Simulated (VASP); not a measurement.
A cell of LiF (rock salt) near equilibrium:

```xyz
2
Lattice="0.0000 2.0277 2.0277 2.0277 0.0000 2.0277 2.0277 2.0277 0.0000" Properties=species:S:1:pos:R:3 pbc="T T T"
Li     0.0000     0.0000     0.0000
F      2.0277     2.0277     2.0277
```

Method: PBE GGA, VASP's PBE PAW potentials (set 64) (plane waves; VASP 6.6.1).

```json
[
 {"run": "as it is", "ΔE (meV/atom)": "0.0", "σxx": "-0.14", "σyy": "-0.14", "σzz": "-0.14", "largest shear component, with its sign (GPa)": "0.00", "gap (eV)": "8.91"},
 {"run": "after one change", "ΔE (meV/atom)": "0.2", "σxx": "-0.14", "σyy": "-0.14", "σzz": "-0.15", "largest shear component, with its sign (GPa)": "0.61", "gap (eV)": "8.88"}
]
```
Stress is in GPa, positive when the cell is compressed; gaps are those on the k-mesh, and 0.00 means metallic.

Question: Name the change that produced these shifts.
A. isotropic strain of -3.0 %
B. shear strain γ_xy = -1.0 %
C. uniaxial strain of +0.5 % along z
D. shear strain γ_xz = +4.0 %

Answer: B, shear strain γ_xy = -1.0 %

The compound is LiF in the rock salt structure.
